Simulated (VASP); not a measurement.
Input of a VASP 6.6.1 run:

INCAR

```
SYSTEM = MoN2
PREC = Accurate
ENCUT = 520
EDIFF = 1E-7
ISMEAR = 0
SIGMA = 0.02
LREAL = .FALSE.
LASPH = .TRUE.
NELM = 60
ALGO = Normal
ISIF = 4
LWAVE = .FALSE.
LCHARG = .FALSE.
GGA = PE
IVDW = 12
IBRION = 2
NSW = 80
EDIFFG = -0.002
```

The input KPOINTS:

```
Automatic mesh
0
G
  6 6 6
  0 0 0
```

The input POSCAR:

```
MoN2                                    
1.0
    1.5054820014      0.8691904352      3.9306005267
   -1.5054820014      0.8691904352      3.9306005267
   -0.0000000000     -1.7383808783      3.9306005263
  Mo              N             
     1     2
Direct
     0.0059753515084041    0.0059753515084041    0.0059753515078072
     0.2382512276531135    0.2382512276531135    0.2382512276528861
     0.4157734208384861    0.4157734208384861    0.4157734208393174
```

Potentials or basis: VASP PAW PBE potentials, release 64 (Mo_sv, N).

Command:

```bash
$ cat potpaw_PBE.64/Mo_sv/POTCAR potpaw_PBE.64/N/POTCAR > POTCAR
$ mpirun -np 1 vasp_std > vasp.out
```

(1) What does it give for the band gap on the k mesh?

(2) Predict the dispersion energy per atom.

Results:

(1) none (metal or under the smearing width).

(2) -0.311 eV.

Caveat: the k mesh is coarse (spacing up to 0.41 Å⁻¹), so the values aren't converged.

Timing: the PBE+D3(BJ) cell relaxation behind this (3 atoms in its input) took 3.1 min (wall time) on one MPI rank of Intel Xeon 6975P-C (Granite Rapids). The host was shared with other jobs.
